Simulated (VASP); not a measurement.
CsI (CsCl type), at 1.04 of the tabulated volume:

```
CELL_PARAMETERS angstrom
      4.63014     0.00000     0.00000
      0.00000     4.63014     0.00000
      0.00000     0.00000     4.63014
ATOMIC_POSITIONS crystal
  Cs 0.00000 0.00000 0.00000
  I  0.50000 0.50000 0.50000
```

The lowest empty band near Γ, direction [111], from PBE with spin-orbit coupling in VASP (PAW); its two spin partners are averaged. The gap over the points computed is 3.51 eV, and the next band on that side lies 0.49 eV away at the edge.

Settings: 400 eV cut-off, 7×7×7 Γ-centred mesh, Gaussian smearing of 0.050 eV, potentials Cs_sv I.

```csv
distance from the edge in k (1/Å),distance in energy (meV)
0.018,4.3
0.025,8.3
0.035,16.3
0.050,33.2
0.070,64.4
```

Q: Fit E(1 + αE) = ħ²k²/2m* (ħ²/2m0 = 3.810 eV Å²) and predict the row at 0.095 1/Å.

A: Least squares on the energies gives the electron mass m* = 0.285 m0 and α = 0.29 per eV, and so 116.9 meV. The run gave 116.7 meV, -0.2 meV from the fit.

Left out are points under 3 meV from the edge, since the levels carry 0.1 meV, and points farther than half the way to the next band.

The compound is CsI in the CsCl type structure. The cell was not relaxed at this level.
